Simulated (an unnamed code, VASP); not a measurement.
# C (armchair C ribbon N=10 bare edges) in two plane-wave programs

One calculation is typed for both programs; each brings its own data sets. How far apart do they land? Of the first pair: The structure shown is the start of the unnamed-code relaxation below; VASP solves that cell, so the two are compared at the walk's first step.

Main program and level: unnamed code; plane waves, with VASP 6.6.1 beside it; PBE.

### Step 1. Set-up

The cell holds 20 atoms: 20 C. Cell: a = 18.068 Å, b = 7.000 Å, c = 4.260 Å, α = 90.0°, β = 90.0°, γ = 90.0°. Vacuum lies along a and b. The structure's axis is c.

### Step 2. The unnamed code: relaxation, PBE

The unnamed code runs on its default PAW (the set named soft_2) files.

The two programs are compared at the cell with which this relaxation starts, whose forces are those of its first step.

Input file input.yaml:

```yaml
crystal:
  lattice:
    - [18.068, 0.0, 0.0]
    - [0.0, 7.0, 0.0]
    - [0.0, 0.0, 4.26]
  atoms:
    - { symbol: C, position: [0.193712641, 0.5, 0.0], spin: 0.5 }
    - { symbol: C, position: [0.329837954, 0.5, 0.0] }
    - { symbol: C, position: [0.465963266, 0.5, 0.0] }
    - { symbol: C, position: [0.602088579, 0.5, 0.0] }
    - { symbol: C, position: [0.738213891, 0.5, 0.0] }
    - { symbol: C, position: [0.193712641, 0.5, 0.333333333], spin: 0.5 }
    - { symbol: C, position: [0.329837954, 0.5, 0.333333333] }
    - { symbol: C, position: [0.465963266, 0.5, 0.333333333] }
    - { symbol: C, position: [0.602088579, 0.5, 0.333333333] }
    - { symbol: C, position: [0.738213891, 0.5, 0.333333333] }
    - { symbol: C, position: [0.261775297, 0.5, 0.5] }
    - { symbol: C, position: [0.39790061, 0.5, 0.5] }
    - { symbol: C, position: [0.534025922, 0.5, 0.5] }
    - { symbol: C, position: [0.670151235, 0.5, 0.5] }
    - { symbol: C, position: [0.806276548, 0.5, 0.5], spin: -0.5 }
    - { symbol: C, position: [0.261775297, 0.5, 0.833333333] }
    - { symbol: C, position: [0.39790061, 0.5, 0.833333333] }
    - { symbol: C, position: [0.534025922, 0.5, 0.833333333] }
    - { symbol: C, position: [0.670151235, 0.5, 0.833333333] }
    - { symbol: C, position: [0.806276548, 0.5, 0.833333333], spin: -0.5 }
magnetization:
  spin_polarized: true
kpoints:
  mp_grid: { grid: [1, 1, 19] }
scf:
  occupations: { method: fermi_dirac, width: 0.05 }
hamiltonian:
  xc: pbe
relax:
  cell: { fix: [a, b, alpha, beta, gamma] }
  max_steps: 60
```

Launch:

```console
$ dft run input.yaml --threads 8 --pin off --max-ram 16384MiB --backend cpu --events-out ev --progress --plain --runs-dir out
```

Numbers of over 12 decimals in the logs are rounded to 6 here.

What it wrote:

```text
Engine: dft, aarch64-unknown-linux-gnu
Pseudopotentials: kind: paw
Pseudopotential: C, paw, valence charge 4, recommended cutoff 420 eV (normal), C.paw
Functional definition: PBE
  parameter kappa = 0.804
  parameter beta = 0.066725
  exchange = pbe_x(kappa = kappa, mu = beta*pi^2/3)
  correlation = pbe_c(beta = beta)
Crystal: 20 atoms, lattice volume = 538.788 Å³
Basis set: ecut = 420 eV, 10525 PW (Γ), exchange–correlation on 250×96×60 points (8 copies of the dense FFT grid, shifted against one another)
Bands: 61, of which v1, the nominal top of the filled ones, is band 40 counted from 1 (39 counted from 0)
Symmetry: 4 space group operations
Space group: Pmm2 (ITA 25), of the structure as read, at distance tolerance 8.1e-5 Å
Magnetic group: BNS 51.293 (UNI 391), of the structure as read, at distance tolerance 8.1e-5 Å
k-points: 10 of 19
Non-local potential: C, projectors of the file, l = 0: 2, l = 1: 2, l = 2: 1
PAW form: soft (Blöchl's): semilocal exchange-correlation on the pseudo side does not see the compensation charge
PAW one-centre angular grid: C, 110 points (default); XC on 64 Gauss nodes
Initial density: superposition of atomic densities (neutral atoms: chi_scale 0, normalization atom)
Starting moments: Σ|m| = 2 μB on 4 of 20 sites
Starting magnetic order: antiferromagnet; an inversion exchanges its spin sublattices: spin-degenerate at every k-point
Initial wavefunctions: pseudopotential atomic-orbital guess
Functional: x = pbe(κ = 0.804, μ = 0.219515), c = pbe(β = 0.066725)
SCF iter   1: F=—  HF=-5018.815353 eV  |F-HF|=—  |Δ(HF+E_count)|=         —  Δρ=3.72e-2 (↑3.72e-2 ↓3.72e-2)  dr2=2.79e1  dr2_m=2.59e-1  M=0.000 μB ∫|m|=0.471 μB  β_m=0.30  ethr=3.10e-3  ⟨swp⟩=10.2  Hψ=7249  notcnv=0  defer=110
preconditioner: auto → LDOS  [metal: Δε(μ)=0.069 eV  Ē_g=14.963 eV  σ=0.050 eV  W_gap=0.32  n_scr=76 (ndim 8)  ℏωp=14.3 eV  f_vac=0.543  D(μ)=3.19/eV (n_scr^D=10)]
spin=Collinear: LDOS preconditioning applied to the charge; magnetization (m = ρ↑ − ρ↓) channel mixes plain (no charge-response kernel on spin).
SCF iter   2: F=—  HF=-5012.031522 eV  |F-HF|=—  |Δ(HF+E_count)|=    6.78e0  Δρ=2.36e-2 (↑2.36e-2 ↓2.36e-2)  dr2=1.12e1  dr2_m=1.33e-1  M=0.001 μB ∫|m|=0.431 μB  β_m=0.30  ethr=3.10e-3  ⟨swp⟩=2.8  Hψ=2396  notcnv=0  defer=264
SCF iter   3: F=—  HF=-5008.183681 eV  |F-HF|=—  |Δ(HF+E_count)|=    3.85e0  Δρ=5.53e-3 (↑5.53e-3 ↓5.45e-3)  dr2=4.40e-1  dr2_m=6.30e-2  M=0.001 μB ∫|m|=0.443 μB  β_m=0.30  ethr=3.10e-3  ⟨swp⟩=4.2  Hψ=2435  notcnv=0  defer=262
SCF iter   4: F=—  HF=-5008.213480 eV  |F-HF|=—  |Δ(HF+E_count)|=   2.98e-2  Δρ=2.98e-3 (↑2.92e-3 ↓2.98e-3)  dr2=6.84e-2  dr2_m=3.30e-2  M=0.001 μB ∫|m|=0.439 μB  β_m=0.30  ethr=5.50e-4  ⟨swp⟩=4.2  Hψ=2039  notcnv=0  defer=252
SCF iter   5: F=—  HF=-5008.233797 eV  |F-HF|=—  |Δ(HF+E_count)|=   2.03e-2  Δρ=2.01e-3 (↑1.96e-3 ↓2.01e-3)  dr2=1.27e-2  dr2_m=1.76e-2  M=0.000 μB ∫|m|=0.437 μB  β_m=0.30  ethr=8.55e-5  ⟨swp⟩=2.5  Hψ=1345  notcnv=0  defer=252
SCF iter   6: F=—  HF=-5008.242703 eV  |F-HF|=—  |Δ(HF+E_count)|=   8.91e-3  Δρ=1.43e-3 (↑1.43e-3 ↓1.42e-3)  dr2=9.29e-4  dr2_m=9.67e-3  M=-0.000 μB ∫|m|=0.433 μB  β_m=0.30  ethr=1.59e-5  ⟨swp⟩=2.0  Hψ=1575  notcnv=0  defer=252
SCF iter   7: F=—  HF=-5008.247406 eV  |F-HF|=—  |Δ(HF+E_count)|=   4.70e-3  Δρ=1.06e-3 (↑1.06e-3 ↓1.06e-3)  dr2=1.91e-4  dr2_m=5.51e-3  M=-0.000 μB ∫|m|=0.423 μB  β_m=0.30  ethr=1.16e-6  ⟨swp⟩=2.0  Hψ=1810  notcnv=0  defer=252
Mixer restart at iter 7: flushing history
spin-set hold released at iteration 7 (site moments contracting): the magnetisation degrees of freedom join the quasi-Newton model from the next iteration; the mixer history was flushed
SCF iter   8: F=—  HF=-5008.249891 eV  |F-HF|=—  |Δ(HF+E_count)|=   2.48e-3  Δρ=8.05e-4 (↑8.05e-4 ↓8.04e-4)  dr2=9.93e-5  dr2_m=3.18e-3  M=-0.000 μB ∫|m|=0.414 μB  β_m=0.65  ethr=2.39e-7  ⟨swp⟩=2.0  Hψ=1726  notcnv=0  defer=252
SCF iter   9: F=—  HF=-5008.253127 eV  |F-HF|=—  |Δ(HF+E_count)|=   3.24e-3  Δρ=6.95e-5 (↑6.95e-5 ↓6.95e-5)  dr2=1.15e-5  dr2_m=2.30e-5  M=-0.000 μB ∫|m|=0.388 μB  β_m=0.82  ethr=1.24e-7  ⟨swp⟩=3.0  Hψ=2688  notcnv=0  defer=252
[...]
SCF iter  11: F=—  HF=-5008.253107 eV  |F-HF|=—  |Δ(HF+E_count)|=   2.34e-6  Δρ=9.26e-6 (↑8.90e-6 ↓9.26e-6)  dr2=1.11e-6  dr2_m=3.08e-7  M=-0.000 μB ∫|m|=0.384 μB  β_m=0.82  ethr=4.28e-9  ⟨swp⟩=2.0  Hψ=1735  notcnv=0  defer=252
SCF iter  12: F=—  HF=-5008.253107 eV  |F-HF|=—  |Δ(HF+E_count)|=   3.18e-7  Δρ=4.67e-6 (↑4.52e-6 ↓4.67e-6)  dr2=1.02e-7  dr2_m=9.49e-8  M=-0.000 μB ∫|m|=0.383 μB  β_m=0.91  ethr=1.38e-9  ⟨swp⟩=2.0  Hψ=1610  notcnv=0  defer=252
[...]
SCF 8 converged in 6 iterations: F = -5010.332164 eV  dr2 = 3.75e-10
  greatest PAW one-centre occupation: 0.688 electrons in one spin orbital (limit 2), on the C atom at site 5 (counted from 0), in its partial waves of l = 0
[...]
SCF iter   7: F=-5010.341802 eV  HF=-5010.341802 eV  |F-HF|=4.25e-10  |Δ(HF+E_count)|=  5.00e-10  Δρ=2.25e-8 (↑2.23e-8 ↓2.25e-8)  dr2=1.52e-11  dr2_m=6.65e-15  M=0.000 μB ∫|m|=0.000 μB  ethr=1.00e-12  ⟨swp⟩=4.0  Hψ=3346  notcnv=0
the starting moments were not kept: the SCF closed with an absolute magnetisation of 9.3e-8 μB, where they sum to 2 μB in size (4 sites). That is at most 0.1 of that sum. Measured as dr2_m measures the in/out step, that magnetisation stands 8.1e-16 eV from none, at or under the dr2_threshold of 2.0e-10 eV: it is no larger than a step whose dr2_m would equal this threshold.
SCF 9 converged in 7 iterations: F = -5010.341802 eV  dr2 = 1.52e-11
  greatest PAW one-centre occupation: 0.688 electrons in one spin orbital (limit 2), on the C atom at site 0 (counted from 0), in its partial waves of l = 0
relax step   9: F+E_penalty+E_count = -5010.34180184 eV  Δ(F+E_penalty+E_count) = -9.637e-3 eV  max|allowed force component| = 2.008e-3 eV/Å  Δτ_max = 0.0000 Å  P = +0.051 GPa  Ω = 546.787 Å³  fix = [a, b, alpha, beta, gamma]  reactions: a +0.005, b +0.106 GPa  stress off target by 4.25e-2 GPa on what of the cell is left free  SCF on the basis re-selected at this cell (its energy is not comparable with the rows above)  (7 SCF iters)
basis re-selected at this cell: Δ(F+E_penalty+E_count) = -9.637e-3 eV, ΔP = +0.030 GPa vs the last step (what re-selecting the basis moved, of the pressure what is left beyond the Pulay correction that the steps carried, after the strain that the cell walked since its last selection, with what the two solves' SCF thresholds leave and, on support functions, any second-order correction that the steps lacked; it is no m [...]
SCF converged after 7 iterations
Magnetization: 0.0000 μB (40.0000 up, 40.0000 down)
Absolute magnetization: 0.0000 μB (∫|ρ↑−ρ↓|, with the PAW one-centre terms)
Spin contamination: 0.0000 ħ² per cell (⟨S²⟩ above its minimum at these occupations)
Per-site moments (μB) at R_I (Å): [(3.2874402778092167e-9, 0.510728), (-2.2236285543845812e-10, 0.590134), (-2.820895363599211e-11, 0.587311), (8.65032157359e-11, 0.589860), (2.989593674389376e-9, 0.575930), (3.287440254982198e-9, 0.510728), (-2.2236292006514208e-10, 0.590134), (-2.820899344691193e-11, 0.587311), (8.650315668239659e-11, 0.589860), (2.9895935963472152e-9, 0.575930), (-3.0131884126747292e-9, 0.575930), [...]
Free energy (F): -5010.341802 eV
Harris-Foulkes:  -5010.341802 eV  (|F-HF|=4.25e-10)
Internal energy: -5010.341784 eV  (E = F + TS)
E sigma→0 (E₀):  -5010.341793 eV
Entropy (-TS):   -0.000018 eV (-0.001 meV/atom)
Fermi energy:    -1.034518 eV
--- Per-component energies (eV) ---
  E_band       = -787.084595
  E_kinetic    = 1803.033533
  E_local      = -14731.623505  (includes V_loc(G=0)·N_el)
  E_nonlocal   = 547.695331
  E_hartree    = 6453.401200
  E_xc         = -951.989848
  E_vxc        = -1177.532394  (∫ρ·V_xc dr)
  E_paw        = -1986.436296  (= ΣΔE_a)
  E_vpaw       = -135.459958  (= ΣTr[D̂ρ^β])
  E_aug_tail   = 0.000152  (compensation charges beyond the density's cutoff)
  E_ewald      = 3855.577649
  E_smearing   = -0.000018  (= −TS)
  E_closure    = -0.000000  (closes the sum)
  Σ components = -5010.341802   (vs F -5010.341802, Δ=0.00e0)
--- Forces (eV/Å), atoms counted from 1 ---
  atom   1  C     -0.00133571     0.00000000     0.00200807
  atom   2  C     -0.00079225     0.00000000    -0.00047985
  atom   3  C     -0.00041655     0.00000000    -0.00100559
  atom   4  C     -0.00026981     0.00000000    -0.00060467
  atom   5  C     -0.00129542     0.00000000     0.00098583
  atom   6  C     -0.00133571     0.00000000    -0.00200807
  atom   7  C     -0.00079225     0.00000000     0.00047985
  atom   8  C     -0.00041655     0.00000000     0.00100559
  atom   9  C     -0.00026981     0.00000000     0.00060467
  atom  10  C     -0.00129542     0.00000000    -0.00098583
  atom  11  C      0.00129837     0.00000000     0.00098759
  atom  12  C      0.00026929     0.00000000    -0.00060527
  atom  13  C      0.00041622    -0.00000000    -0.00100331
  atom  14  C      0.00079160     0.00000000    -0.00048031
  atom  15  C      0.00133428     0.00000000     0.00200408
  atom  16  C      0.00129837     0.00000000    -0.00098759
  atom  17  C      0.00026929     0.00000000     0.00060527
  atom  18  C      0.00041622    -0.00000000     0.00100331
  atom  19  C      0.00079160     0.00000000     0.00048031
  atom  20  C      0.00133428     0.00000000    -0.00200408
  max |Σ_I F_I| component: 5.90e-8 eV/Å
--- Stress (GPa, compression-positive) ---
        0.005158       0.000000       0.000000
        0.000000       0.106305       0.000000
        0.000000       0.000000       0.042455
  P = ⅓ Tr σ = 0.0513 GPa (0.513 kbar)
--- Relaxed structure (8 steps of the walk, 7 accepted, 1 SCFs on fresh bases) ---
  F+E_penalty+E_count = -5010.34180184 eV   max|allowed force component| = 2.008e-3 eV/Å   (the final SCF, on the basis selected at the relaxed cell)
  cell:  # Å, volume = 546.7875 Å³
    - [18.068, 0.0, 0.0]
    - [0.0, 7.0, 0.0]
    - [0.0, 0.0, 4.323251]
  atoms:
    - { symbol: C, position: [0.199706, 0.5, 0.023472] }
    - { symbol: C, position: [0.329706, 0.5, 0.000727372] }
    - { symbol: C, position: [0.466045, 0.5, 0.00023511] }
    - { symbol: C, position: [0.602127, 0.5, 0.00103773] }
    - { symbol: C, position: [0.738569, 0.5, 0.00421877] }
    - { symbol: C, position: [0.199706, 0.5, 0.309861] }
    - { symbol: C, position: [0.329706, 0.5, 0.332606] }
    - { symbol: C, position: [0.466045, 0.5, 0.333098] }
    - { symbol: C, position: [0.602127, 0.5, 0.332296] }
    - { symbol: C, position: [0.738569, 0.5, 0.329115] }
    - { symbol: C, position: [0.261420, 0.5, 0.504219] }
    - { symbol: C, position: [0.397862, 0.5, 0.501038] }
    - { symbol: C, position: [0.533944, 0.5, 0.500235] }
    - { symbol: C, position: [0.670283, 0.5, 0.500727] }
    - { symbol: C, position: [0.800283, 0.5, 0.523472] }
    - { symbol: C, position: [0.261420, 0.5, 0.829115] }
    - { symbol: C, position: [0.397862, 0.5, 0.832296] }
    - { symbol: C, position: [0.533944, 0.5, 0.833098] }
    - { symbol: C, position: [0.670283, 0.5, 0.832606] }
    - { symbol: C, position: [0.800283, 0.5, 0.809861] }
```

The job ended after 82 s (8 threads of Arm Neoverse V2, shared host; peak memory 1.7 GiB).

(Part 1 of 3 ends here.)

[Lines on the potential files, build, host, timing and source positions are cut from VASP's logs without a mark.]

[Logs are printed without paths, hosts, clocks, repeated set-up lines and the standing remarks that a program may print on its own settings, such as how far it seeks lower states.]

[Hosts, paths, dates, database ids (printed as entryN), source tags and the programs' standing remarks are cut or masked in the printed files.]

[VASP runs that did not converge can be left out without a line of their own.]
